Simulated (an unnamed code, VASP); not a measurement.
# MoSeS (2H-MoSSe bilayer, 2H (AA')) in two plane-wave programs

Wanted: the spread between two codes on one cell, functional and k mesh. Of the first pair: The structure shown is the start of the unnamed-code relaxation below; VASP solves that cell, so the two are compared at the walk's first step.

Calculated with the unnamed code; plane waves, with VASP 6.6.1 beside it; PBE with D3(BJ).

### 1. The structure

The cell holds 6 atoms: 2 Se, 2 Mo and 2 S. Its edges and angles: a = 3.250 Å, b = 3.250 Å, c = 50.636 Å, α = 90.0°, β = 90.0°, γ = 120.0°. Vacuum lies along c.

### 2. The unnamed code: relaxation, PBE with D3(BJ)

The unnamed code runs on its default PAW (the set named soft_2) files.

The two programs are compared at the cell with which this relaxation starts, whose forces are those of its first step.

File input.yaml:

```yaml
crystal:
  lattice:
    - [3.25, 0.0, 0.0]
    - [-1.625, 2.8145825623, 0.0]
    - [0.0, 0.0, 50.6361427554]
  atoms:
    - { symbol: Se, position: [0.3333333333, 0.6666666667, 0.4028742888] }
    - { symbol: Mo, position: [0.0, 0.0, 0.4385884125] }
    - { symbol: S, position: [0.3333333333, 0.6666666667, 0.469883172] }
    - { symbol: Se, position: [0.0, 0.0, 0.530116828] }
    - { symbol: Mo, position: [0.3333333333, 0.6666666667, 0.5658309517] }
    - { symbol: S, position: [0.0, 0.0, 0.5971257112] }
  periodic: [true, true, false]
kpoints:
  mp_grid: { grid: [12, 12, 1] }
hamiltonian:
  xc: pbe
  dispersion: d3bj
scf:
  occupations: { method: fermi_dirac, width: 0.05 }
  convergence: { dr2_threshold: 1.0e-09 }
relax:
  f_tol: 0.004
  max_steps: 90
  cell: {}
output:
  write_potential: true
  write_density: true
  volumetric_format: npy
```

Command:

```bash
$ dft run input.yaml --threads 4 --pin off --max-ram 6144MiB --backend cpu --events-out ev --progress --plain --runs-dir out
```

Numbers of over 12 decimals in the logs are rounded to 6 here.

Output:

```text
Warning: relax.cell: scf.convergence.dr2_threshold = 1e-9 eV is looser than the 1.5248839739e-10 eV advised for a relaxation that steers and ends on the stress (1e-10 eV for each atom of the cell: 6, times the square of relax.cell.stress_2d_tol = 0.05 N/m over 19.8 Å (the atoms' height at the walk's start and 5 Å past either face), 2.521e-2 GPa, over a crystal's default 0.05). What an SCF threshold leaves in a stress goes as its square root, and in the free energy as the threshold itself, and one threshold admits the most on a small cell: [figures from the program's tests cut] Set scf.convergence.dr2_threshold to 1.5248839739e-10 eV or tighter. [rest of the remark cut]
Engine: dft, x86_64-unknown-linux-gnu
Pseudopotentials: kind: paw
Pseudopotential: Se, paw, valence charge 16, recommended cutoff 420 eV (normal), Se.paw
Pseudopotential: Mo, paw, valence charge 14, recommended cutoff 420 eV (normal), Mo.paw
Pseudopotential: S, paw, valence charge 6, recommended cutoff 420 eV (normal), S.paw
Functional definition: PBE
  parameter kappa = 0.804
  parameter beta = 0.066725
  exchange = pbe_x(kappa = kappa, mu = beta*pi^2/3)
  correlation = pbe_c(beta = beta)
Crystal: 6 atoms, lattice volume = 463.189 Å³
Basis set: ecut = 420 eV, 9229 PW (Γ), exchange–correlation on 48×48×720 points (8 copies of the dense FFT grid, shifted against one another)
Bands: 44, of which v1, the nominal top of the filled ones, is band 36 counted from 1 (35 counted from 0)
Symmetry: 6 space group operations
Space group: P3m1 (ITA 156), of the structure as read, at distance tolerance 7.7e-5 Å
k-points: 19 of 144 (time reversal used)
Non-local potential: Se, projectors of the file, l = 0: 2, l = 1: 2, l = 2: 3, l = 3: 1
Non-local potential: Mo, projectors of the file, l = 0: 3, l = 1: 2, l = 2: 2, l = 3: 1
Non-local potential: S, projectors of the file, l = 0: 2, l = 1: 2, l = 2: 2
PAW form: soft (Blöchl's): semilocal exchange-correlation on the pseudo side does not see the compensation charge
PAW one-centre angular grid: Se, 590 points (default); XC on 64 Gauss nodes
PAW one-centre angular grid: Mo, 590 points (default); XC on 64 Gauss nodes
PAW one-centre angular grid: S, 110 points (default); XC on 64 Gauss nodes
Initial density: superposition of atomic densities (neutral atoms: chi_scale 0, normalization atom), corrected by the library's trained network
Initial wavefunctions: pseudopotential atomic-orbital guess
Functional: x = pbe(κ = 0.804, μ = 0.219515), c = pbe(β = 0.066725)
SCF iter   1: F=—  HF=-22660.998130 eV  |F-HF|=—  |Δ(HF+E_count)|=         —  Δρ=3.48e-3  dr2=2.96e-1  ethr=1.77e-3  ⟨swp⟩=15.9  Hψ=5121  notcnv=0
preconditioner: auto → Resta (q_TF=auto, 2.001 Å⁻¹)  ε∞=2.9  [insulator: Δε(μ)=0.872 eV  Ē_g=7.557 eV  σ=0.050 eV  W_gap=1.00  n_scr=32 (ndim 8)  ℏωp=10.4 eV  f_vac=0.733  D(μ)=0.00/eV (n_scr^D=0)  ε∞_Penn≈2.9  vacuum switching on, ρ_ref=4.1e-3 e/Å³]
SCF iter   2: F=—  HF=-22661.037426 eV  |F-HF|=—  |Δ(HF+E_count)|=   3.93e-2  Δρ=4.14e-3  dr2=7.53e-1  ethr=4.12e-4  ⟨swp⟩=4.2  Hψ=1717  notcnv=0  defer=32  recentre
SCF iter   3: F=—  HF=-22660.983114 eV  |F-HF|=—  |Δ(HF+E_count)|=   5.43e-2  Δρ=1.74e-3  dr2=2.17e-2  ethr=4.12e-4  ⟨swp⟩=3.6  Hψ=1424  notcnv=0  defer=28
SCF iter   4: F=—  HF=-22660.987002 eV  |F-HF|=—  |Δ(HF+E_count)|=   3.89e-3  Δρ=5.92e-4  dr2=7.88e-3  ethr=3.02e-5  ⟨swp⟩=3.3  Hψ=1741  notcnv=0  defer=24
SCF iter   5: F=—  HF=-22660.986514 eV  |F-HF|=—  |Δ(HF+E_count)|=   4.88e-4  Δρ=2.24e-4  dr2=7.32e-4  ethr=1.09e-5  ⟨swp⟩=2.7  Hψ=1139  notcnv=0  defer=24
SCF iter   6: F=—  HF=-22660.986537 eV  |F-HF|=—  |Δ(HF+E_count)|=   2.24e-5  Δρ=1.48e-4  dr2=1.56e-4  ethr=1.02e-6  ⟨swp⟩=3.3  Hψ=1453  notcnv=0  defer=24
SCF iter   7: F=—  HF=-22660.986551 eV  |F-HF|=—  |Δ(HF+E_count)|=   1.40e-5  Δρ=9.93e-5  dr2=1.66e-4  ethr=2.17e-7  ⟨swp⟩=2.9  Hψ=1636  notcnv=0  defer=24
SCF iter   8: F=—  HF=-22660.986544 eV  |F-HF|=—  |Δ(HF+E_count)|=   6.46e-6  Δρ=2.97e-5  dr2=1.25e-5  ethr=2.17e-7  ⟨swp⟩=2.1  Hψ=1013  notcnv=0  defer=24
SCF iter   9: F=—  HF=-22660.986580 eV  |F-HF|=—  |Δ(HF+E_count)|=   3.56e-5  Δρ=2.06e-5  dr2=5.80e-6  ethr=1.73e-8  ⟨swp⟩=3.0  Hψ=1624  notcnv=0  defer=24
SCF iter  10: F=—  HF=-22660.986447 eV  |F-HF|=—  |Δ(HF+E_count)|=   1.33e-4  Δρ=5.67e-6  dr2=2.85e-7  ethr=8.05e-9  ⟨swp⟩=2.9  Hψ=1217  notcnv=0  defer=24
[...]
SCF 5 converged in 10 iterations: F = -22661.265246 eV  dr2 = 7.48e-10
relax step   5: F+E_penalty+E_count = -22661.26524622 eV  Δ(F+E_penalty+E_count) = -1.935e-4 eV  max|allowed force component| = 9.871e-3 eV/Å  Δτ_max = 0.0085 Å  P = +0.056 N/m  Ω = 452.987 Å³  energy of the carried Pulay correction = +2.899e-4 eV  fix = [c, alpha, beta]  reactions: c +0.000 N/m  (10 SCF iters, accepted)
[...]
relax step   6: F+E_penalty+E_count = -22661.26525084 eV  Δ(F+E_penalty+E_count) = -4.612e-6 eV  max|allowed force component| = 2.087e-3 eV/Å  Δτ_max = 0.0012 Å  P = +0.017 N/m  Ω = 453.049 Å³  energy of the carried Pulay correction = +2.881e-4 eV  fix = [c, alpha, beta]  reactions: c +0.000 N/m  (8 SCF iters, accepted)
[...]
relax step   7: F+E_penalty+E_count = -22661.26494235 eV  Δ(F+E_penalty+E_count) = +3.085e-4 eV  max|allowed force component| = 2.039e-3 eV/Å  Δτ_max = 0.0000 Å  P = +0.020 N/m  Ω = 453.049 Å³  fix = [c, alpha, beta]  reactions: c +0.000 N/m  stress off target by 1.99e-2 N/m on what of the cell is left free  SCF on the basis re-selected at this cell (its energy is not comparable with the rows above)  (6 SCF iters)
basis re-selected at this cell: Δ(F+E_penalty+E_count) = +3.085e-4 eV, ΔP = +0.003 N/m vs the last step (what re-selecting the basis moved, of the pressure what is left beyond the Pulay correction that the steps carried, after the strain that the cell walked since its last selection, with what the two solves' SCF thresholds leave and, on support functions, any second-order correction that the steps lacked; it is no m [...]
SCF converged after 6 iterations
Free energy (F): -22661.264942 eV
Harris-Foulkes:  -22661.264942 eV  (|F-HF|=1.75e-10)
Internal energy: -22661.264933 eV  (E = F + TS)
E sigma→0 (E₀):  -22661.264937 eV
Entropy (-TS):   -0.000010 eV (-0.002 meV/atom)
Fermi energy:    -4.750018 eV
--- Per-component energies (eV) ---
  E_band       = -2194.020176
  E_kinetic    = 1336.644500
  E_local      = -468541.757281  (includes V_loc(G=0)·N_el)
  E_nonlocal   = -848.866255
  E_hartree    = 233275.977893
  E_xc         = -771.858014
  E_vxc        = -832.346051  (∫ρ·V_xc dr)
  E_paw        = -11425.584020  (= ΣΔE_a)
  E_vpaw       = 140.348537  (= ΣTr[D̂ρ^β])
  E_aug_tail   = -0.001111  (compensation charges beyond the density's cutoff)
  E_ewald      = 224316.541147
  E_disp       = -2.361791  (pairwise vdW)
  E_smearing   = -0.000010  (= −TS)
  E_closure    = -0.000000  (closes the sum)
  Σ components = -22661.264942   (vs F -22661.264942, Δ=0.00e0)
--- Forces (eV/Å), atoms counted from 1 ---
  atom   1  Se     0.00000000    -0.00000000     0.00203999
  atom   2  Mo     0.00000000     0.00000000    -0.00140751
  atom   3  S      0.00000000    -0.00000000    -0.00089627
  atom   4  Se     0.00000000     0.00000000     0.00171391
  atom   5  Mo     0.00000000     0.00000000    -0.00050855
  atom   6  S      0.00000000     0.00000000    -0.00093696
  max |Σ_I F_I| component: 4.62e-6 eV/Å
--- 2D stress c σ (N/m, compression-positive) ---
        0.019944       0.000000      -0.000000
        0.000000       0.019944      -0.000000
       -0.000000      -0.000000       0.000000
  P = ½ c Tr σ = 0.0199 N/m
--- Band table (eV; the first three rows and the last of 19) ---
  k-point 0: bands = [... 32 lower, -6.4407, -6.4407, -5.7631, -5.1394, -3.0790, -3.0790, -2.7207, -2.7207, ... 4 higher]
  k-point 1: bands = [... 32 lower, -6.5799, -6.4628, -5.7312, -5.2625, -3.2323, -3.0846, -3.0099, -2.7699, ... 4 higher]
  k-point 2: bands = [... 32 lower, -6.8139, -6.5518, -5.9865, -5.5850, -3.7703, -3.3210, -3.2511, -2.8890, ... 4 higher]
  k-point 18: bands = [... 32 lower, -7.9267, -7.4348, -5.9527, -5.3106, -4.2623, -3.6183, -3.2697, -2.5702, ... 4 higher]
  the weakly bound empty levels are not read free of the cell's end (no_gap_told)
--- Relaxed structure (6 steps of the walk, 5 accepted, 1 SCFs on fresh bases) ---
  F+E_penalty+E_count = -22661.26494235 eV   max|allowed force component| = 2.039e-3 eV/Å   (the final SCF, on the basis selected at the relaxed cell)
  cell:  # Å, volume = 453.0490 Å³
    - [3.214230, -2.6474964317649505e-18, 0]
    - [-1.607115, 2.783605, 0]
    - [0, 0, 50.6361427554]
  atoms:
    - { symbol: Se, position: [0.333333, 0.666667, 0.406769] }
    - { symbol: Mo, position: [-2.239664258611389e-18, -2.7755575615628914e-17, 0.440531] }
    - { symbol: S, position: [0.333333, 0.666667, 0.470802] }
    - { symbol: Se, position: [7.029271125742786e-19, -2.7755575615628914e-17, 0.529507] }
    - { symbol: Mo, position: [0.333333, 0.666667, 0.563258] }
    - { symbol: S, position: [4.12005253584566e-18, -2.7755575615628914e-17, 0.593553] }
```

Elapsed: 42 s, on 4 threads of Intel Xeon 6975P-C (Granite Rapids), shared host; peak memory 1.1 GiB.

Reading the cycles: dr2 is the Hartree energy of the density residual (eV), the measure of convergence; HF is the Harris–Foulkes estimate of the energy, which meets the free energy F at convergence.

### 3. VASP: single point, PBE with D3(BJ), start cell, pair 1

The same cell, functional, mesh and smearing now go to VASP, with its own data sets.

Lines of VASP's logs that name or quote its potential files are left out.

File INCAR:

```
SYSTEM = MoSeS
PREC = Accurate
ENCUT = 400
EDIFF = 1E-06
NELM = 120
ISMEAR = -1
SIGMA = 0.05
LREAL = .FALSE.
ALGO = Normal
GGA = PE
IVDW = 12
NBANDS = 32
LASPH = .TRUE.
LORBIT = 11
LWAVE = .FALSE.
LCHARG = .FALSE.
ISIF = 2
LDIPOL = .TRUE.
IDIPOL = 3
DIPOL = 0.5 0.5 0.501
LVHAR = .TRUE.
GGA_COMPAT = .FALSE.
EFERMI = MIDGAP
NELMDL = -8
KPAR = 2
```

File POSCAR:

```
MoSeS
1.0
    3.2500000000      0.0000000000      0.0000000000
   -1.6250000000      2.8145830000      0.0000000000
    0.0000000000      0.0000000000     50.6361430000
Se Mo S
2 2 2
Direct
    0.3333332149      0.6666664298      0.4028742869
    0.0000000000      0.0000000000      0.5301168179
    0.0000000000      0.0000000000      0.4385884012
    0.3333332149      0.6666664298      0.5658309520
    0.3333332149      0.6666664298      0.4698831623
    0.0000000000      0.0000000000      0.5971257131
```

File KPOINTS:

```
Automatic mesh
0
Gamma
12 12 1
0 0 0
```

PAW data sets: Se, Mo_sv and S (PBE family, release 64).

Command:

```bash
$ mpirun -np 2 vasp_std
```

Output:

```text
[banner, memory and clock lines left out]
running    2 mpi-ranks, on    1 nodes
 distrk:  each k-point on    1 cores,    2 groups
 distr:  one band on    1 cores,    1 groups

 POSCAR found type information on POSCAR SeMoS
 POSCAR found :  3 types and       6 ions
 LDA part: xc-table for (Slater+PW92), standard interpolation
|                                                                             |
|           W    W    AA    RRRRR   N    N  II  N    N   GGGG   !!!           |
|           W    W   A  A   R    R  NN   N  II  NN   N  G    G  !!!           |
|           W    W  A    A  R    R  N N  N  II  N N  N  G       !!!           |
|           W WW W  AAAAAA  RRRRR   N  N N  II  N  N N  G  GGG   !            |
|           WW  WW  A    A  R   R   N   NN  II  N   NN  G    G                |
|           W    W  A    A  R    R  N    N  II  N    N   GGGG   !!!           |
|                                                                             |
|     One of the lattice vectors is very long (>50 A), but AMIN is rather     |
|     large. This can spoil convergence since charge sloshing might occur     |
|     along the long lattice vector. If problems with convergence are         |
|     observed, try to decrease AMIN to a smaller value (e.g. 0.01).          |
|     Note: This warning only applies if the self-consistency cycle is        |
|     used.                                                                   |
|                                                                             |

 POSCAR, INCAR and KPOINTS ok, starting setup
 FFT: planning ... GRIDC
 FFT: planning ... GRID_SOFT
 FFT: planning ... GRID
 WAVECAR not read
 entering main loop
       N       E                     dE             d eps       ncg     rms          rms(c)
DAV:   1     0.402661287792E+03    0.40266E+03   -0.22402E+04  1600   0.102E+03
DAV:   2    -0.442210039675E+01   -0.40708E+03   -0.40037E+03  1688   0.266E+02
DAV:   3    -0.433008074490E+02   -0.38879E+02   -0.38653E+02  1520   0.786E+01
DAV:   4    -0.442468554288E+02   -0.94605E+00   -0.94021E+00  1520   0.132E+01
DAV:   5    -0.442784593245E+02   -0.31604E-01   -0.31555E-01  1656   0.217E+00
DAV:   6    -0.442793509927E+02   -0.89167E-03   -0.89121E-03  1560   0.362E-01
DAV:   7    -0.442793961791E+02   -0.45186E-04   -0.45183E-04  1720   0.668E-02
DAV:   8    -0.442793965381E+02   -0.35892E-06   -0.35821E-06  1304   0.630E-03    0.254E+01
DAV:   9    -0.426124904359E+02    0.16669E+01   -0.21394E+01  1288   0.244E+01    0.103E+01
DAV:  10    -0.422221962777E+02    0.39029E+00   -0.15123E+01  1408   0.185E+01    0.724E+00
DAV:  11    -0.415503841446E+02    0.67181E+00   -0.31216E+00  1424   0.907E+00    0.252E+00
DAV:  12    -0.415535003521E+02   -0.31162E-02   -0.29589E-01  1568   0.325E+00    0.129E+00
DAV:  13    -0.415397062616E+02    0.13794E-01   -0.65098E-02  1528   0.161E+00    0.560E-01
DAV:  14    -0.415385179286E+02    0.11883E-02   -0.24915E-02  1632   0.801E-01    0.229E-01
[...]
DAV:  24    -0.415381512663E+02   -0.23515E-04   -0.56509E-07  1040   0.206E-03    0.227E-03
DAV:  25    -0.415381833542E+02   -0.32088E-04   -0.64423E-07  1040   0.287E-03    0.115E-03
DAV:  26    -0.415381899607E+02   -0.66064E-05   -0.26694E-07   960   0.138E-03    0.129E-03
DAV:  27    -0.415381949480E+02   -0.49874E-05   -0.74770E-08   920   0.922E-04    0.491E-04
DAV:  28    -0.415381981705E+02   -0.32225E-05   -0.70889E-08   872   0.692E-04    0.230E-04
DAV:  29    -0.415381995471E+02   -0.13767E-05   -0.24296E-08   872   0.400E-04    0.106E-04
DAV:  30    -0.415382007617E+02   -0.12145E-05   -0.37686E-08   904   0.392E-04    0.112E-04
DAV:  31    -0.415382011435E+02   -0.38176E-06   -0.88801E-09   864   0.232E-04
   1 F= -.43783993E+02 E0= -.43783976E+02  d E =-.347693E-04
```

(Part 1 of 2 ends here.)

[Lines on the potential files, build, host, timing and source positions are cut from VASP's logs without a mark.]

[Logs are printed without paths, hosts, clocks, repeated set-up lines and the standing remarks that a program may print on its own settings, such as how far it seeks lower states.]

[Hosts, paths, dates, database ids (printed as entryN), source tags and the programs' standing remarks are cut or masked in the printed files.]

[VASP runs that did not converge can be left out without a line of their own.]
